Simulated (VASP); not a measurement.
Consider the following.

```
CELL_PARAMETERS angstrom
      4.59925     0.00000     0.00000
      0.00000     4.59925     0.00000
      0.00000     0.00000     3.04111
ATOMIC_POSITIONS crystal
  Mg 0.00000 0.00000 0.00000
  Mg 0.50000 0.50000 0.50000
  F  0.30248 0.30248 0.00000
  F  0.80248 0.19752 0.50000
  F  0.19752 0.80248 0.50000
  F  0.69752 0.69752 0.00000
```

Computed with PBE GGA, VASP's PBE PAW potentials (set 64) (plane waves; VASP). Numerical set-up: 620 eV cut-off, 5×5×7 Γ-centred mesh, Gaussian smearing of 0.050 eV, potentials Mg F.

The starting cell is already compressed: its computed pressure is 5.0 GPa. Energy and stress use the plane-wave basis of the starting cell.

Question: The ions, cell shape and volume at an external pressure of 10.0 GPa are relaxed. Which structure does the run end with?

Answer: 
```
CELL_PARAMETERS angstrom
      4.53537     0.00000     0.00000
      0.00000     4.53537     0.00000
      0.00000     0.00000     3.00512
ATOMIC_POSITIONS crystal
  Mg 0.00000 0.00000 0.00000
  Mg 0.50000 0.50000 0.50000
  F  0.30210 0.30210 0.00000
  F  0.80210 0.19790 0.50000
  F  0.19790 0.80210 0.50000
  F  0.69790 0.69790 0.00000
```
Space group P4_2/mnm (136), at a tolerance of 0.03 Å.

Question: How do energy and volume change from the first to the last step?

Answer: The energy (σ→0) changes by +19.6 meV/atom and the volume by -3.9 %, in 5 ionic steps.

The compound is MgF2 in the rutile structure. This run relaxes it under an external pressure of 10 GPa. Symmetry was kept, so distortions that lower it aren't found.
